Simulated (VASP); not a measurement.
Wanted: the native input for a VASP 6.6.1 run.

* Task: single point
* Functional: LDA
* Potentials or basis: VASP PAW LDA potentials, release 64 (Co, Cl)
* Cutoff: 520 eV
* k mesh: 5 × 5 × 5
* Occupations: gaussian, width 0.05 eV
* Spin: collinear spin, zero start
* Starting moments: [0.0, 0.0, 0.0] μB
* Hubbard terms: Co d U = 7 eV
* Further INCAR settings: ALGO = Fast; EDIFF = 1e-07; NBANDS = 22

The structure of CoCl2 lies in POSCAR:

```
CoCl2
1.0
    0.0000000000      3.0618623500      3.0618623500
    3.0618623500      0.0000000000      3.0618623500
    3.0618623500      3.0618623500      0.0000000000
Co Cl
1 2
Direct
    0.0000000000      0.0000000000      0.0000000000
    0.2500000000      0.2500000000      0.2500000000
    0.7500000000      0.7500000000      0.7500000000
```

The cell comes from a database or a generator and needn't be the stable form of this composition.

One way to write it, as run:

INCAR

```
SYSTEM = CoCl2
  PREC = Accurate
  ENCUT = 520
  EDIFF = 1E-7
  ISMEAR = 0
  SIGMA = 0.05
  LREAL = .FALSE.
  LASPH = .TRUE.
  NELM = 120
  ALGO = Fast
  ISIF = 2
  LWAVE = .FALSE.
  LCHARG = .FALSE.
  ISPIN = 2
  MAGMOM = 0 0 0
  LORBIT = 11
  LMAXMIX = 4
  LDAU = .TRUE.
  LDAUTYPE = 2
  LDAUL = 2 -1
  LDAUU = 7 0
  LDAUJ = 0 0
  LDAUPRINT = 1
  NBANDS = 22
```

KPOINTS

```
regular mesh
0
G
  5 5 5
  0 0 0
```

Potentials or basis: VASP PAW LDA potentials, release 64 (Co, Cl).

The run is started by

```bash
$ cat potpaw_LDA.64/Co/POTCAR potpaw_LDA.64/Cl/POTCAR > POTCAR
$ mpirun -np 1 vasp_std > vasp.out
```

It gave:

- Pressure: -10.6 GPa
- Band gap on the k mesh: none (metal or under the smearing width)
- Net moment: 0.00 μB per cell
- Valence electrons inside the program's atomic spheres: Co 7.82; Cl 5.01

Run time: 75 s on 1 thread of AMD EPYC 7571 (shared host), peak memory 0.14 GiB.
